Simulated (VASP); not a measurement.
Consider the following.

```
Sn
1.0
    0.00000     3.28064     3.28064
    3.28064     0.00000     3.28064
    3.28064     3.28064     0.00000
Sn
2
Direct
  0.00000   0.00000   0.00000
  0.25000   0.25000   0.25000
```

Method: PBE GGA with D4 dispersion, VASP's PBE PAW potentials (set 64) (plane waves; VASP). Run with 520 eV cut-off, 11×11×11 Γ-centred mesh, tetrahedra with Blöchl corrections, potentials Sn_d.

Unless said otherwise, spin-orbit coupling is left out, though it shifts the bands of the heavy elements here.

Task: Predict the energy per atom (σ→0), band gap (on the k-mesh) with the smallest direct gap where there is one.

Result: 
- band gap (on the k-mesh) = none (metal, semimetal or under 0.01 eV)
- energy per atom (σ→0) = -4.165 eV/atom

Only differences to runs with the same potentials and settings are physical.

The compound is Sn in the diamond structure, grey tin, stable below 13 °C. It was relaxed first.
